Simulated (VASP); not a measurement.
Consider the following.

```
AlB2
1.0
    1.48704    -2.57564     0.00000
    1.48704     2.57564     0.00000
    0.00000     0.00000     3.23504
Al B
1 2
Cartesian
  0.00000   0.00000   0.00000
  1.48704   0.85855   1.61752
  1.48704  -0.85855   1.61752
```

The numbers are results of LDA (Ceperley-Alder, Perdew-Zunger), VASP's LDA PAW potentials (set 64) (plane waves; VASP), not measurements. Numerical set-up: 520 eV cut-off, 13×13×11 Γ-centred mesh, tetrahedra with Blöchl corrections, potentials Al B.

### Question
What does the run give for the energy per atom (σ→0), band gap (on the k-mesh) with the smallest direct gap where there is one?

### Answer

```yaml
band gap (on the k-mesh): none (metal, semimetal or under 0.01 eV)
energy per atom (σ→0): -6.450 eV/atom
```

Only differences to runs with the same potentials and settings are physical.

The compound is AlB2 in the AlB2 type structure. It was relaxed first. The electron count is odd and the run is not spin-polarised, which forces a metal.
